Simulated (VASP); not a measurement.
# AcN (P6_3mc) in VASP: notebook

AcN is run at these levels: PBEsol; tasks: single point, relaxation of shape and atoms at fixed volume.

All numbers are computed with VASP 6.6.1; they aren't measurements. Logs are shortened: lines on timing, memory, paths and dates and some standing lists are left out, and cuts for length are marked.

## Step 1: The cell of the first run

Symmetry: P6_3mc, No. 186, hexagonal system. The conventional cell has a = 4.243 Å, b = 4.243 Å, c = 6.227 Å, α = 90.00°, β = 90.00°, γ = 120.00°. Ac (site symmetry 3m) has 4 N at 2.52 to 2.53 Å within 3.3 Å. Within 3.3 Å of N (site symmetry 3m) lie 4 Ac at 2.52 to 2.53 Å.

## Step 2: Single point, PBEsol

The input, INCAR:

```
SYSTEM = AcN
PREC     = Accurate       ! precision mode
ENCUT    = 520            ! plane-wave cutoff, eV
EDIFF    = 1E-6           ! SCF threshold, eV
ISMEAR   = 0              ! smearing method
SIGMA    = 0.05           ! smearing width, eV
LREAL    = .FALSE.        ! projectors in reciprocal space
LASPH    = .TRUE.         ! aspherical terms in the spheres
NELM     = 100            ! most SCF steps
ALGO     = Normal         ! electronic algorithm
ISIF     = 2              ! what is computed and relaxed
LWAVE    = .FALSE.        ! write WAVECAR
LCHARG   = .FALSE.        ! write CHGCAR
GGA      = PS             ! functional
NBANDS   = 24             ! bands
```

The input, KPOINTS:

```
Automatic mesh
0
G
  8 8 6
  0 0 0
```

The input, POSCAR:

```
AcN
1.0
    4.2426968023      0.0000000001      0.0000000000
   -2.1213484012      3.6742832113      0.0000000000
    0.0000000000      0.0000000000      6.2274132634
Ac N
2 2
Direct
    0.6666666667      0.3333333333      0.0157755213
    0.3333333333      0.6666666667      0.5157755213
    0.6666666667      0.3333333333      0.6094244787
    0.3333333333      0.6666666667      0.1094244787
```

Potentials or basis: VASP PAW PBE potentials, release 64 (Ac, N).

The run is started by

```
$ cat potpaw_PBE.64/Ac/POTCAR potpaw_PBE.64/N/POTCAR > POTCAR
$ mpirun -np 1 vasp_std > vasp.out
```

OUTCAR:

```text
SYSTEM = AcN
   PREC = Accurate
   ENCUT = 520
   EDIFF = 1E-6
   ISMEAR = 0
   LREAL = .FALSE.
   LASPH = .TRUE.
   NELM = 100
   ISIF = 2
   GGA = PS

 ion  position               nearest neighbor table
   1  0.667  0.333  0.016-   4 2.52   4 2.52   4 2.52   3 2.53
   2  0.333  0.667  0.516-   3 2.52   3 2.52   3 2.52   4 2.53
   3  0.667  0.333  0.609-   2 2.52   2 2.52   2 2.52   1 2.53
   4  0.333  0.667  0.109-   1 2.52   1 2.52   1 2.52   2 2.53

  LATTYP: Found a hexagonal cell.
 ALAT       =     4.2426968023
 C/A-ratio  =     1.4677959688

  Lattice vectors:

 A1 = (   4.2426968023,   0.0000000001,   0.0000000000)
 A2 = (  -2.1213484012,   3.6742832113,   0.0000000000)
 A3 = (   0.0000000000,   0.0000000000,   6.2274132634)

Analysis of symmetry for initial positions (statically):
=====================================================================
 Subroutine PRICEL returns:
 Original cell was already a primitive cell.

 Routine SETGRP: Setting up the symmetry group for a
 hexagonal supercell.

 Subroutine GETGRP returns: Found 12 space group operations
 (whereof  6 operations were pure point group operations)
 out of a pool of 24 trial point group operations.

The static configuration has the point symmetry C_3v.
 The point group associated with its full space group is C_6v.

Analysis of symmetry for dynamics (positions and initial velocities):
=====================================================================
 Subroutine PRICEL returns:
 Original cell was already a primitive cell.

 Routine SETGRP: Setting up the symmetry group for a
 hexagonal supercell.

 Subroutine GETGRP returns: Found 12 space group operations
 (whereof  6 operations were pure point group operations)
 out of a pool of 24 trial point group operations.

The dynamic configuration has the point symmetry C_3v.
 The point group associated with its full space group is C_6v.

 Subroutine INISYM returns: Found 12 space group operations
 (whereof  6 operations are pure point group operations),
 and found     1 'primitive' translations

----------------------------------------------------------------------------------------

                                     Primitive cell

  volume of cell :      97.0783

  direct lattice vectors                    reciprocal lattice vectors
[... 83 lines left out ...]
   ISTART =      0    job   : 0-new  1-cont  2-samecut
   ICHARG =      2    charge: 1-file 2-atom 10-const
   ISPIN  =      1    spin polarized calculation?
   LNONCOLLINEAR =      F non collinear calculations
   LSORBIT =      F    spin-orbit coupling
   LASPH  =      T    aspherical Exc in radial PAW
   ENCUT  =  520.0 eV  38.22 Ry    6.18 a.u.   7.89  7.89 11.58*2*pi/ulx,y,z
   NELM   =    100;   NELMIN=  2; NELMDL= -5     # of ELM steps
   EDIFF  = 0.1E-05   stopping-criterion for ELM
   LREAL  =      F    real-space projection
   EDIFFG = 0.1E-04   stopping-criterion for IOM
   NSW    =      0    number of steps for IOM
   IBRION =     -1    ionic relax: 0-MD 1-quasi-New 2-CG
   NFREE  =      0    steps in history (QN), initial steepest desc. (CG)
   ISIF   =      2    stress and relaxation
   ISYM   =      2    0-nonsym 1-usesym 2-fastsym
   POTIM  = 0.5000    time-step for ionic-motion
   TEBEG  =    0.0;   TEEND  =   0.0 temperature during run
   PSTRESS=    0.0 pullay stress
   NELECT =      32.0000    total number of electrons
   NUPDOWN=      -1.0000    fix difference up-down
   EMIN   =  10.00;   EMAX   =-10.00  energy-range for DOS
   EFERMI =   0.00;   METHOD = LEGACY
   ISMEAR =     0;   SIGMA  =   0.05  broadening in eV -4-tet -1-fermi 0-gaus
   EFERMI_NEDOS =   21; number of points for ismear=-14 and -15
   IALGO  =     38    algorithm
   IMIX   =      4    mixing-type and parameters
     AMIX     =   0.40;   BMIX     =  1.00
     AMIX_MAG =   1.60;   BMIX_MAG =  1.00
  volume/ion in A,a.u.               =      24.27       163.78
  Fermi-wavevector in a.u.,A,eV,Ry     =   1.130882  2.137058 17.400418  1.278895
  Thomas-Fermi vector in A             =   2.267580
   LORBIT       =      0    0 simple, 1 ext, 2 COOP (PROOUT), +10 PAW based schemes
   GGA     = PS    functional components
   LHFCALC =     F    Hartree Fock is set to
   AEXX    =    0.0000 exact exchange contribution
   IVDW    =     0    specifies the selected vdW correction
   LEPSILON=     F    determine dielectric tensor
   LRPA    =     F    only Hartree local field effects (RPA)
 non-spin polarized calculation
 Gauss-broadening in eV      SIGMA  =   0.05
  energy-cutoff  :      520.00
  volume of cell :       97.08
 maximum number of plane-waves:      2634
 NGX is ok and might be reduce to    32
   NGX = 15   NGY = 15   NGZ = 23

 number of electron      32.0000000 magnetization

 Free energy of the ion-electron system (eV)
  ---------------------------------------------------
  ext. energy  EPLUGINS =         0.00000000
  ---------------------------------------------------
  free energy    TOTEN  =       -30.72171521 eV

  energy without entropy =      -30.72143900  energy(sigma->0) =      -30.72157711

 E-fermi :   5.4755     XC(G=0):  -9.8731

 val. band max:        5.4412546633   @ k =   0.3750   0.2500   0.0000
 cond. band min:       5.7412790932   @ k =   0.0000   0.0000   0.1667
 fundamental gap:      0.3000244299
 Fermi energy:         5.4754653901

 k-point     1 :       0.0000    0.0000    0.0000
  band No.  band energies     occupation
      1     -28.3365      2.00000
      2     -28.2098      2.00000
      3      -9.8446      2.00000
      4      -8.1449      2.00000
      5      -8.1449      2.00000
      6      -7.8289      2.00000
[... 637 lines left out ...]
     23      10.4297      0.00000
     24      11.2504      0.00000

 [... further k-points ...]
[... 5 lines left out ...]
  --------------------------------------------------------------------------------------
  -------------------------------------------------------------------------------------
  Total       -0.0451902     -0.0451902     -0.0752663     -0.0000000      0.0000000      0.0000000
  in kB       -0.7458176     -0.7458176     -1.2421926     -0.0000000      0.0000000      0.0000000
  external PRESSURE =      -0.9112759 kB  Pullay stress =       0.0000000 kB

 VOLUME and BASIS-vectors are now :
 -----------------------------------------------------------------------------
  energy-cutoff  :      520.00
  volume of cell :       97.08
      direct lattice vectors                 reciprocal lattice vectors
     4.242696802  0.000000000  0.000000000     0.235699143  0.136080964  0.000000000
    -2.121348401  3.674283211  0.000000000    -0.000000000  0.272161927  0.000000000
     0.000000000  0.000000000  6.227413263     0.000000000  0.000000000  0.160580318

 POSITION                                       TOTAL-FORCE (eV/Angst)
 -----------------------------------------------------------------------------------
      2.12135      1.22476      0.09824         0.000000     -0.000000      0.001037
     -0.00000      2.44952      3.21195        -0.000000      0.000000      0.001037
      2.12135      1.22476      3.79514         0.000000     -0.000000     -0.001037
     -0.00000      2.44952      0.68143         0.000000     -0.000000     -0.001037
 -----------------------------------------------------------------------------------
    total drift:                                0.000000     -0.000000     -0.000706

  FREE ENERGIE OF THE ION-ELECTRON SYSTEM (eV)
  ---------------------------------------------------
  free  energy   TOTEN  =       -30.7217152092 eV

  energy  without entropy=      -30.7214390012  energy(sigma->0) =      -30.72157711
```

OSZICAR:

```text
N       E                     dE             d eps       ncg     rms          rms(c)
DAV:   1     0.364833134166E+03    0.36483E+03   -0.12670E+04  1920   0.123E+03
DAV:   2     0.226974297019E+02   -0.34214E+03   -0.33234E+03  2264   0.353E+02
DAV:   3    -0.347783888792E+02   -0.57476E+02   -0.54284E+02  3632   0.132E+02
DAV:   4    -0.379608416468E+02   -0.31825E+01   -0.31606E+01  2992   0.322E+01
DAV:   5    -0.381174953868E+02   -0.15665E+00   -0.15660E+00  3424   0.662E+00    0.266E+01
DAV:   6    -0.309647173678E+02    0.71528E+01   -0.41820E+01  2344   0.320E+01    0.235E+01
DAV:   7    -0.308740034520E+02    0.90714E-01   -0.64242E+00  2720   0.185E+01    0.129E+01
DAV:   8    -0.307933424019E+02    0.80661E-01   -0.16670E+00  2728   0.691E+00    0.216E+00
DAV:   9    -0.307179757788E+02    0.75367E-01   -0.34027E-01  2816   0.387E+00    0.662E-01
DAV:  10    -0.307219857594E+02   -0.40100E-02   -0.28852E-02  2568   0.103E+00    0.306E-01
DAV:  11    -0.307217355277E+02    0.25023E-03   -0.78629E-03  3456   0.467E-01    0.114E-01
DAV:  12    -0.307217913315E+02   -0.55804E-04   -0.80666E-04  2928   0.175E-01    0.762E-02
DAV:  13    -0.307217135094E+02    0.77822E-04   -0.51588E-04  3408   0.122E-01    0.231E-02
DAV:  14    -0.307217157226E+02   -0.22131E-05   -0.46411E-05  2848   0.412E-02    0.992E-03
DAV:  15    -0.307217152092E+02    0.51333E-06   -0.42368E-06  2304   0.129E-02
   1 F= -.30721715E+02 E0= -.30721577E+02  d E =-.276208E-03
```

stdout:

```text
POSCAR found type information on POSCAR AcN
 POSCAR found :  2 types and       4 ions
 scaLAPACK will be used
 -----------------------------------------------------------------------------
|                                                                             |
|                                                                             |
|     You enforced a specific xc type in the INCAR file but a different       |
|     I HOPE YOU KNOW WHAT YOU ARE DOING!                                     |
|                                                                             |
 -----------------------------------------------------------------------------

 LDA part: xc-table for (Slater+PW92), standard interpolation
 POSCAR, INCAR and KPOINTS ok, starting setup
 FFT: planning ... GRIDC
 FFT: planning ... GRID_SOFT
 FFT: planning ... GRID
 WAVECAR not read
 entering main loop
```

Run time: 43 s. Hardware: 1 thread of Intel Xeon 6975P-C (Granite Rapids), shared host; peak memory 0.27 GiB.

Results:

```yaml
Free_energy: -30.7217 eV
Pressure: -0.1 GPa
Band_gap_on_the_k_mesh: zero (bands 16 and 17 overlap by 0.09 eV)
```

Levels at points of the mesh, in eV from the Fermi level:
| k point | band 13 | band 14 | band 15 | band 16 | band 17 | band 18 | band 19 | band 20 |
| --- | --- | --- | --- | --- | --- | --- | --- | --- |
| (0.00, 0.00, 0.00) | -1.91 | -1.83 | -1.83 | -0.72 | -0.12 | 2.88 | 2.88 | 3.05 |
| (0.50, 0.00, 0.00) | -1.66 | -1.27 | -0.63 | -0.41 | 1.37 | 2.14 | 2.90 | 3.12 |
| (0.00, 0.00, 0.50) | -2.25 | -2.25 | -2.25 | -2.25 | 1.61 | 1.61 | 4.19 | 4.19 |
| (0.50, 0.00, 0.50) | -1.24 | -1.24 | -1.04 | -1.04 | 2.14 | 2.14 | 4.07 | 4.07 |

Caveat: the PAW data sets were made with another functional, which shifts forces and pressure a little; spin-orbit coupling is left out, which moves the levels of the heavy elements.

## Step 3: Relaxation of shape and atoms at fixed volume, PBEsol

The input, INCAR:

```
SYSTEM = AcN
PREC = Accurate
ENCUT = 600
EDIFF = 1E-6
ISMEAR = 0
SIGMA = 0.05
LREAL = .FALSE.
LASPH = .TRUE.
NELM = 100
ALGO = Normal
ISIF = 4
LWAVE = .FALSE.
LCHARG = .FALSE.
GGA = PS
IBRION = 2
NSW = 60
EDIFFG = -0.01
```

The input, KPOINTS:

```
regular mesh
0
G
  8 8 6
  0 0 0
```

The input, POSCAR:

```
AcN
1.0
    4.2045586185      0.0000000001      0.0000000000
   -2.1022793093      3.6412545753      0.0000000000
    0.0000000000      0.0000000000      6.3408993178
Ac N
2 2
Direct
    0.6666666667      0.3333333333      0.0118323962
    0.3333333333      0.6666666667      0.5118323962
    0.6666666667      0.3333333333      0.6133676038
    0.3333333333      0.6666666667      0.1133676038
```

Potentials or basis: VASP PAW PBE potentials, release 64 (Ac, N).

The run is started by

```
$ cat potpaw_PBE.64/Ac/POTCAR potpaw_PBE.64/N/POTCAR > POTCAR
$ mpirun -np 1 vasp_std > vasp.out
```

It took 3.5 min on 1 thread of Intel Xeon 6975P-C (Granite Rapids), shared host; peak memory 0.33 GiB.

The run converged. Its results:

- Free energy: -30.7250 eV
- Energy gained by relaxing: 1.2 meV/atom
- Ionic steps: 9
- Pressure after relaxing: -0.2 GPa
- Band gap on the k mesh: zero (bands 16 and 17 overlap by 0.08 eV)

Forces on the atoms (eV/Å):
```
Ac   0.000  0.000 -0.003
Ac   0.000  0.000 -0.003
N    0.000  0.000  0.003
N    0.000  0.000  0.003
```

The path:
| step | energy change (eV) | largest force (eV/Å) | pressure (GPa) | volume (Å³) |
| --- | --- | --- | --- | --- |
| 1 | 0.0000 | 0.0347 | 0.11 | 97.08 |
| 2 | -0.0009 | 0.0459 | 0.12 | 97.08 |
| 3 | -0.0023 | 0.0810 | 0.05 | 97.08 |
| 4 | -0.0030 | 0.0646 | 0.02 | 97.08 |
| 5 | -0.0043 | 0.0155 | -0.07 | 97.08 |
| 6 | -0.0036 | 0.0749 | -0.23 | 97.08 |
| 7 | -0.0045 | 0.0146 | -0.13 | 97.08 |
| 8 | -0.0047 | 0.0108 | -0.16 | 97.08 |
| 9 | -0.0048 | 0.0029 | -0.19 | 97.08 |

Final structure:
```xyz
4
Lattice="4.2486 0.0000 0.0000 -2.1243 3.6794 0.0000 0.0000 0.0000 6.2102" Properties=species:S:1:pos:R:3 pbc="T T T"
Ac    2.1243    1.2265    0.1017
Ac    0.0000    2.4529    3.2068
N     2.1243    1.2265    3.7809
N     0.0000    2.4529    0.6758
```

Levels at points of the mesh, in eV from the Fermi level:
| k point | band 12 | band 13 | band 14 | band 15 | band 16 | band 17 | band 18 | band 19 | band 20 |
| --- | --- | --- | --- | --- | --- | --- | --- | --- | --- |
| (0.00, 0.00, 0.00) | -2.54 | -1.89 | -1.83 | -1.83 | -0.70 | -0.12 | 2.86 | 2.86 | 3.06 |
| (0.50, 0.00, 0.00) | -2.11 | -1.66 | -1.27 | -0.65 | -0.42 | 1.36 | 2.13 | 2.91 | 3.22 |
| (0.00, 0.00, 0.50) | -2.30 | -2.26 | -2.26 | -2.26 | -2.26 | 1.61 | 1.61 | 4.19 | 4.19 |
| (0.50, 0.00, 0.50) | -2.90 | -1.26 | -1.26 | -1.04 | -1.04 | 2.13 | 2.13 | 4.09 | 4.09 |

Caveat: the PAW data sets were made with another functional, which shifts forces and pressure a little; spin-orbit coupling is left out, which moves the levels of the heavy elements.

## Step 4: Single point, PBEsol

The input, INCAR:

```
SYSTEM = AcN
ALGO = Normal
EDIFF = 1E-6
ENCUT = 520
GGA = PS
ISIF = 2
ISMEAR = 0
LASPH = .True.
LCHARG = .True.
LELF = .True.
LREAL = .False.
LVHAR = .True.
LWAVE = .False.
NBANDS = 24
NELM = 100
PREC = Accurate
SIGMA = 0.05
```

The input, KPOINTS:

```
k-points
0
Gamma
  8 8 6
  0 0 0
```

The input, POSCAR:

```
AcN
1.0
    4.2426968023      0.0000000001      0.0000000000
   -2.1213484012      3.6742832113      0.0000000000
    0.0000000000      0.0000000000      6.2274132634
Ac N
2 2
Direct
    0.6666666667      0.3333333333      0.0157755213
    0.3333333333      0.6666666667      0.5157755213
    0.6666666667      0.3333333333      0.6094244787
    0.3333333333      0.6666666667      0.1094244787
```

The run is started by

```
$ cat potpaw_PBE.64/Ac/POTCAR potpaw_PBE.64/N/POTCAR > POTCAR
$ mpirun -np 1 vasp_std > vasp.out
```

Run time: 45 s. Hardware: 1 thread of Intel Xeon 6975P-C (Granite Rapids), shared host; peak memory 0.27 GiB.

It converged, with:

* Free energy: -30.7217 eV
* Pressure: -0.1 GPa
* Band gap on the k mesh: zero (bands 16 and 17 overlap by 0.09 eV)

Levels at points of the mesh, in eV from the Fermi level:
| k point | band 14 | band 15 | band 16 | band 17 | band 18 | band 19 |
| --- | --- | --- | --- | --- | --- | --- |
| (0.00, 0.00, 0.00) | -1.83 | -1.83 | -0.72 | -0.12 | 2.88 | 2.88 |
| (0.50, 0.00, 0.00) | -1.27 | -0.63 | -0.41 | 1.37 | 2.14 | 2.90 |
| (0.00, 0.00, 0.50) | -2.25 | -2.25 | -2.25 | 1.61 | 1.61 | 4.19 |
| (0.50, 0.00, 0.50) | -1.24 | -1.04 | -1.04 | 2.14 | 2.14 | 4.07 |

Caveat: the PAW data sets were made with another functional, which shifts forces and pressure a little; spin-orbit coupling is left out, which moves the levels of the heavy elements.

(Continued in part 2 of 2.)
